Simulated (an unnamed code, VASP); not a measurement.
## Cross-check of CrTe2 between VASP and the unnamed code

Aim: how closely do two programs agree when they are given the same cell, functional and k mesh? The cell is taken from a series of runs on this material, whose earlier steps may have relaxed, scaled, displaced or heated it; both programs get it as it stands.

Program: the unnamed code. Level of theory: plane waves, with VASP 6.6.1 beside it; PBEsol. Results are calculated unless marked as measured.

## Step 1: Set-up

The cell holds 3 atoms: 1 Cr and 2 Te. Its edges and angles: a = 3.414 Å, b = 3.414 Å, c = 31.000 Å, α = 90.0°, β = 90.0°, γ = 120.0°. It derives from CrTe2. Vacuum lies along c.

## Step 2: unnamed code: zone-centre phonons, PBEsol

The unnamed code runs on its PAW soft_1 files.

Second derivatives magnify differences that forces hide, and they need a tight electronic threshold.

input.yaml

```yaml
crystal:
  lattice:
    - [3.4144139457, 0.0, 0.0]
    - [-1.7072069728, 2.956969216, 0.0]
    - [0.0, 0.0, 31.0]
  atoms:
    - { symbol: Cr, position: [0.3333333333, 0.6666666667, 0.3225806452] }
    - { symbol: Te, position: [0.6666666667, 0.3333333333, 0.3773638956] }
    - { symbol: Te, position: [0.6666666667, 0.3333333333, 0.2677973947] }
  periodic: [true, true, false]
kpoints:
  mp_grid: { grid: [12, 12, 1] }
hamiltonian:
  xc: pbesol
  pseudopotentials: { kind: paw, paw: { folder: soft_1 }, xc_functional: pbe }
scf:
  occupations: { method: fixed }
output:
  eigenvalues: true
phonons:
  method: dfpt
  dielectric: true
  raman: true
```

Started as:

```console
$ dft run input.yaml --threads 8 --pin off --max-ram 16384MiB --backend cpu --events-out ev --progress --plain --runs-dir out
```

Numbers of over 12 decimals in the logs are rounded to 6 here.

What it wrote:

```text
Warning: phonons.dielectric: true without phonons.rigid_motions: the static dielectric tensor ε⁰ will be withheld (ε∞, Z* and the rows of modes are given); for a crystal or a slab, whose only rigid motions are the translations, set phonons.rigid_motions: translations
Warning: crystal.symmetry: narrowed to the stabiliser of the run's FFT grids — unitary ops 12 → 6. A phonons.method: dfpt run fills in the rows of the dynamical matrix that it does not solve by its symmetry operations, which is exact only for operations that map its FFT grids onto themselves: filled in by any other, the frequencies could depend on the order in which like atoms are typed, or, by more than the grids' own error, on where the crystal sits among the grids' points. Excluded: 6 operations. The run can therefore solve more perturbations, solve them on more k-points, or both, and cost more. [rest of the remark cut]
Engine: dft, aarch64-unknown-linux-gnu
Pseudopotentials: kind: paw
Pseudopotential: Cr, paw, valence charge 14, recommended cutoff 420 eV (normal), soft_1/Cr.paw
Pseudopotential: Te, paw, valence charge 16, recommended cutoff 420 eV (normal), soft_1/Te.paw
Functional definition: PBEsol
  exchange = pbesol_x
  correlation = pbesol_c
Crystal: 3 atoms, lattice volume = 312.986 Å³
Basis set: ecut = 420 eV, 6115 PW (Γ), exchange–correlation on 48×48×432 points (8 copies of the dense FFT grid, shifted against one another)
Bands: 28, of which v1, the nominal top of the filled ones, is band 23 counted from 1 (22 counted from 0)
Symmetry: 12 space group operations
k-points: 43 of 144 (irreducible under 2 space group operations, time reversal used)
Non-local potential: Cr, projectors of the file, l = 0: 3, l = 1: 2, l = 2: 3, l = 3: 1
Non-local potential: Te, projectors of the file, l = 0: 2, l = 1: 2, l = 2: 2, l = 3: 1
PAW form: soft (Blöchl's): semilocal exchange-correlation on the pseudo side does not see the compensation charge
PAW frozen core: Cr, regenerated for the run's functional, and the local potential with it (the file was generated under x = pbe(κ = 0.804, μ = 0.219515), c = pbe(β = 0.066725))
PAW frozen core: Te, regenerated for the run's functional, and the local potential with it (the file was generated under x = pbe(κ = 0.804, μ = 0.219515), c = pbe(β = 0.066725))
PAW one-centre angular grid: Cr, 590 points (default); XC on 64 Gauss nodes
PAW one-centre angular grid: Te, 590 points (default); XC on 64 Gauss nodes
Initial density: superposition of atomic densities (neutral atoms: chi_scale 0, normalization atom)
Initial wavefunctions: pseudopotential atomic-orbital guess
Functional: x = pbesol(κ = 0.804, μ = 0.123457), c = pbesol(β = 0.046)
SCF iter   1: F=—  HF=-17154.536243 eV  |F-HF|=—  |Δ(HF+E_count)|=         —  Δρ=6.27e-2  dr2=1.37e1  ethr=3.10e-3  ⟨swp⟩=6.9  Hψ=5920  notcnv=0  defer=119
preconditioner: auto → Resta (q_TF=auto, 1.982 Å⁻¹)  ε∞=2.4  [insulator: Δε(μ)=0.738 eV  Ē_g=7.584 eV  n_scr=18 (ndim 8)  ℏωp=8.9 eV  f_vac=0.750  ε∞_Penn≈2.4  vacuum switching on, ρ_ref=4.2e-3 e/Å³]
SCF iter   2: F=—  HF=-17164.478012 eV  |F-HF|=—  |Δ(HF+E_count)|=    9.94e0  Δρ=1.94e-1  dr2=1.76e2  ethr=3.10e-3  ⟨swp⟩=5.8  Hψ=4061  notcnv=0  defer=114  recentre
SCF iter   3: F=—  HF=-17153.174155 eV  |F-HF|=—  |Δ(HF+E_count)|=    1.13e1  Δρ=3.43e-2  dr2=3.97e0  ethr=3.10e-3  ⟨swp⟩=5.8  Hψ=3695  notcnv=0  defer=113
SCF iter   4: F=—  HF=-17152.655434 eV  |F-HF|=—  |Δ(HF+E_count)|=   5.19e-1  Δρ=6.28e-3  dr2=1.83e-1  ethr=3.10e-3  ⟨swp⟩=3.7  Hψ=3109  notcnv=0  defer=74
SCF iter   5: F=—  HF=-17152.631795 eV  |F-HF|=—  |Δ(HF+E_count)|=   2.36e-2  Δρ=2.49e-3  dr2=2.23e-2  ethr=3.99e-4  ⟨swp⟩=3.3  Hψ=2084  notcnv=0  defer=126
SCF iter   6: F=—  HF=-17152.628942 eV  |F-HF|=—  |Δ(HF+E_count)|=   2.85e-3  Δρ=4.84e-4  dr2=6.39e-4  ethr=4.85e-5  ⟨swp⟩=3.8  Hψ=1867  notcnv=0  defer=128
SCF iter   7: F=—  HF=-17152.628775 eV  |F-HF|=—  |Δ(HF+E_count)|=   1.67e-4  Δρ=1.44e-4  dr2=3.90e-5  ethr=1.39e-6  ⟨swp⟩=3.9  Hψ=2781  notcnv=0  defer=129
SCF iter   8: F=—  HF=-17152.628788 eV  |F-HF|=—  |Δ(HF+E_count)|=   1.23e-5  Δρ=9.22e-5  dr2=2.82e-5  ethr=8.49e-8  ⟨swp⟩=3.1  Hψ=2519  notcnv=0  defer=129
SCF iter   9: F=—  HF=-17152.628786 eV  |F-HF|=—  |Δ(HF+E_count)|=   1.44e-6  Δρ=3.56e-5  dr2=4.51e-6  ethr=6.12e-8  ⟨swp⟩=3.1  Hψ=1885  notcnv=0  defer=126
SCF iter  10: F=—  HF=-17152.628774 eV  |F-HF|=—  |Δ(HF+E_count)|=   1.21e-5  Δρ=4.59e-6  dr2=1.43e-7  ethr=9.79e-9  ⟨swp⟩=3.7  Hψ=2460  notcnv=0  defer=125
[...]
SCF iter  12: F=—  HF=-17152.628774 eV  |F-HF|=—  |Δ(HF+E_count)|=   7.83e-9  Δρ=9.28e-7  dr2=3.11e-9  ethr=2.14e-10  ⟨swp⟩=2.2  Hψ=1447  notcnv=0  defer=122
SCF iter  13: F=-17152.628774 eV  HF=-17152.628774 eV  |F-HF|=2.00e-10  |Δ(HF+E_count)|=   2.78e-9  Δρ=1.53e-7  dr2=8.92e-11  ethr=1.00e-12  ⟨swp⟩=27.6  Hψ=14988  notcnv=0
SCF 1 converged in 13 iterations: F = -17152.628774 eV  dr2 = 8.92e-11
  greatest PAW one-centre occupation: 1.000 electrons in one spin orbital (limit 2), on the Cr atom at site 0 (counted from 0), in its partial waves of l = 0
DFPT response loops at Γ: preconditioner auto → none (the input reference at scf.mixing.eps_inf says where Resta's filter doesn't serve); β = 0.50; Broyden in place of MSR1
── the response to a field inside a basis, on 18×18×2 k-points: an SCF that follows is theirs, and a resumed run solves both again ──
Bands: 24, of which v1, the nominal top of the filled ones, is band 23 counted from 1 (22 counted from 0)
k-points: 171
Initial density: handed on by an earlier stage of this run
Initial wavefunctions: pseudopotential atomic-orbital guess (no wavefunctions were taken with the density)
Eigensolver: Dense (171 Hₖ)
SCF iter   1: F=—  HF=-17152.609560 eV  |F-HF|=—  |Δ(HF+E_count)|=         —  Δρ=6.61e-5  dr2=5.59e-6  ethr=1.00e-1
preconditioner: auto → Resta (q_TF=auto, 1.982 Å⁻¹)  ε∞=3.7  [insulator: Δε(μ)=0.599 eV  Ē_g=5.455 eV  n_scr=18 (ndim 8)  ℏωp=8.9 eV  f_vac=0.755  ε∞_Penn≈3.7  vacuum switching on, ρ_ref=2.2e-3 e/Å³]
SCF iter   2: F=—  HF=-17152.609562 eV  |F-HF|=—  |Δ(HF+E_count)|=   2.15e-6  Δρ=3.55e-5  dr2=1.51e-6  ethr=1.22e-8
SCF iter   3: F=—  HF=-17152.609563 eV  |F-HF|=—  |Δ(HF+E_count)|=   9.33e-7  Δρ=1.36e-5  dr2=9.10e-7  ethr=3.29e-9
SCF iter   4: F=—  HF=-17152.609563 eV  |F-HF|=—  |Δ(HF+E_count)|=   3.60e-7  Δρ=3.29e-5  dr2=5.26e-6  ethr=1.98e-9  recentre
SCF iter   5: F=—  HF=-17152.609563 eV  |F-HF|=—  |Δ(HF+E_count)|=   3.79e-7  Δρ=1.86e-6  dr2=1.64e-8  ethr=1.98e-9
SCF iter   6: F=—  HF=-17152.609563 eV  |F-HF|=—  |Δ(HF+E_count)|=   2.63e-8  Δρ=3.28e-7  dr2=7.15e-10  ethr=3.56e-11
SCF iter   7: F=—  HF=-17152.609563 eV  |F-HF|=—  |Δ(HF+E_count)|=  8.99e-10  Δρ=1.69e-7  dr2=1.55e-10  ethr=1.55e-12
SCF iter   8: F=-17152.609563 eV  HF=-17152.609563 eV  |F-HF|=9.09e-11  |Δ(HF+E_count)|=  3.78e-10  Δρ=9.83e-8  dr2=1.61e-11  ethr=1.00e-12
SCF 1 converged in 8 iterations: F = -17152.609563 eV  dr2 = 1.61e-11
DFPT response loops at Γ: mixed as the last ones told, above
DFPT response loops at Γ: mixed as the last ones told, above
SCF converged after 13 iterations
Free energy (F): -17152.628774 eV
Harris-Foulkes:  -17152.628774 eV  (|F-HF|=2.00e-10)
Internal energy: -17152.628774 eV  (E = F + TS)
E sigma→0 (E₀):  -17152.628774 eV
Fermi energy:    -4.859262 eV
--- Per-component energies (eV) ---
  E_band       = -1430.129541
  E_kinetic    = 652.509002
  E_local      = -118529.160807  (includes V_loc(G=0)·N_el)
  E_nonlocal   = 182.490322
  E_hartree    = 58841.116252
  E_xc         = -359.239149
  E_vxc        = -352.327064  (∫ρ·V_xc dr)
  E_paw        = -10380.283134  (= ΣΔE_a)
  E_vpaw       = -1065.874371  (= ΣTr[D̂ρ^β])
  E_aug_tail   = 0.000992  (compensation charges beyond the density's cutoff)
  E_ewald      = 52439.028127
  E_core_change = 0.909622  (= ΣΔE_core)
  E_smearing   = -0.000000  (= −TS)
  E_closure    = 0.000000  (closes the sum)
  Σ components = -17152.628774   (vs F -17152.628774, Δ=0.00e0)
--- Band table (eV; the first three rows and the last of 43) ---
  k-point 0: bands = [... 19 lower, -6.0943, -5.4928, -5.4928, -5.2130, -1.4764 (-1.4763°), -1.4764 (-1.4763°), -1.4566, -1.4566, ... 1 higher]
  k-point 1: bands = [... 19 lower, -6.0468, -5.5871, -5.5164, -5.2165, -2.1125, -2.0514, -1.7208 (-1.7208°), -1.5040, ... 1 higher]
  k-point 2: bands = [... 19 lower, -5.9124, -5.8331, -5.7235, -5.2668, -3.1392, -2.9267, -2.3183, -1.5727, ... 1 higher]
  k-point 42: bands = [... 19 lower, -7.8105, -7.6759, -6.0819, -5.0751, -4.0103, -3.7827, -3.4024, -2.0077, ... 1 higher]
  ° read free of the cell's end (the report's vacuum.weakly_bound_levels)
--- Phonons (Γ-DFPT): 6 representative perturbations + reference, on 43 of 144 k-points (Σ response iterations 25) ---
  ASR residual: 1.439e-4 → 0.000e0 eV/Å²; symmetrization residual: 1.558e-5 eV/Å²
  The last average, over the group as it would stand without the narrowing to the FFT grids, took up to 1.673e-6 eV/Å² of the zone centre's force constants
  ASR residual per site (eV/Å²): 1.36e-4 1.44e-4 1.43e-4
  Γ frequencies (cm⁻¹): 0.00 0.00 0.00 107.64 107.64 166.92 275.34 275.34 346.10
  ε∞ (high-frequency dielectric tensor):
        6.723768     0.000000     0.000000
        0.000000     6.723768     0.000000
        0.000000     0.000000     1.198892
  α∞ (the layer's polarisability for a field applied outside it; Å, Gaussian; ε∞ is over the cell's 31.000 Å):
       14.119973     0.000000     0.000000
        0.000000    14.119973     0.000000
        0.000000     0.000000     0.490647
  ε⁰ (static dielectric tensor): not given — the deck does not say what the cell's rigid motions are, and on a molecule in a box or a wire the rigid rotations would enter the sum over the modes at Γ. For a crystal or a slab, whose only rigid motions are the translations, set phonons.rigid_motions: translations.
  Born effective charges Z* (e; rows j = field, columns β = displacement):
    site 0:
        -4.21308   -0.00000    0.00000
        -0.00000   -4.21308    0.00000
         0.00000    0.00000   -0.15516
    site 1:
         2.10654    0.00000   -0.00000
         0.00000    2.10654   -0.00000
        -0.00000   -0.00000    0.07758
    site 2:
         2.10654    0.00000    0.00000
         0.00000    2.10654    0.00000
         0.00000    0.00000    0.07758
  Z* charge neutrality: 2.362e-3 e pre-enforcement
  solved inside a basis spanned on kpoints, on 18×18×2 k-points transformed towards the longest dipole: ε∞ is read to err by 2.6e-2, Z* by 1.8e-2 e (field_mesh: kpoints solves on kpoints); Z* is corrected for what the basis lacks
  Raman tensors (in the event stream and the table raman_tensors.tsv): an entry may err by 2.4e0 Å², one of the second-order susceptibility by 4.7e0 pm/V (basis, points and sum rule); their sum over the sites missed zero by 9.914e-4 Å² ahead of its enforcement
  optical modes at Γ without the LO–TO term, one row a degenerate level:
      ω (cm⁻¹)  modes    IR ((D/Å)²/amu)  static Raman (Å⁴/amu)  depolarisation
        107.64      2             0.0000                 0.2107           0.750
        166.92      1             0.0000               548.7318           0.119
        275.34      2            18.9608               194.0762           0.750
        346.10      1             0.0129                 0.0000               —
```

Elapsed: 13 min, on 8 threads of Arm Neoverse V1, shared host; peak memory 4.1 GiB.

In the SCF lines HF is the Harris–Foulkes energy and dr2 the Hartree energy of the density residual, in eV; the loop may stop once dr2 is under the threshold and the program's other checks hold. Hψ counts applications of the Hamiltonian.

(Continued in part 2 of 3.)

[Lines on the potential files, build, host, timing and source positions are cut from VASP's logs without a mark.]

[Logs are printed without paths, hosts, clocks, repeated set-up lines and the standing remarks that a program may print on its own settings, such as how far it seeks lower states.]

[Hosts, paths, dates, database ids (printed as entryN), source tags and the programs' standing remarks are cut or masked in the printed files.]

[VASP runs that did not converge can be left out without a line of their own.]
